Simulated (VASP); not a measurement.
OSZICAR of a VASP run on As:

OSZICAR:
```
       N       E                     dE             d eps       ncg     rms           ort
SDA:   1    -0.984644435025E+01   -0.98464E+01    0.00000E+00     8   0.277E-01   0.000E+00
CGA:   2    -0.985500671781E+01   -0.85624E-02   -0.85757E-02     8   0.424E-02  -0.130E-03
CGA:   3    -0.985632478148E+01   -0.13181E-02   -0.13206E-02     8   0.860E-03  -0.203E-04
CGA:   4    -0.985661154863E+01   -0.28677E-03   -0.28698E-03     8   0.194E-03  -0.186E-05
CGA:   5    -0.985668050925E+01   -0.68961E-04   -0.68892E-04     8   0.566E-04   0.382E-06
CGA:   6    -0.985670150794E+01   -0.20999E-04   -0.21141E-04     8   0.138E-04  -0.107E-05
CGA:   7    -0.985670589183E+01   -0.43839E-05   -0.43846E-05     8   0.184E-05  -0.750E-08
CGA:   8    -0.985670642429E+01   -0.53246E-06   -0.52639E-06     8   0.228E-06   0.277E-06
   1 F= -.98567064E+01 E0= -.98567064E+01  d E =-.126921E-12  mag=     3.0000
```

Which electronic solver shows in the log?

It is steepest descent (the opening step of the all-band solvers) and then all-band conjugate gradients (ALGO = All or Conjugate). The INCAR had ALGO = All.

How was spin treated?

Collinear spin (ISPIN = 2): the summary line carries one mag value, 3.00 μB in the cell.

Can the final energy be trusted as converged?

Self-consistency was reached. It stopped with EDIFF = 1E-6, NELM = 200 (TPSS meta-GGA, plane waves, VASP's PBE PAW potentials (set 64)).

The cell is a free atom in a box. The total moment is imposed (NUPDOWN = 3), and it is that of arsenic's ground state by Hund's rule: three 4p electrons with parallel spins.
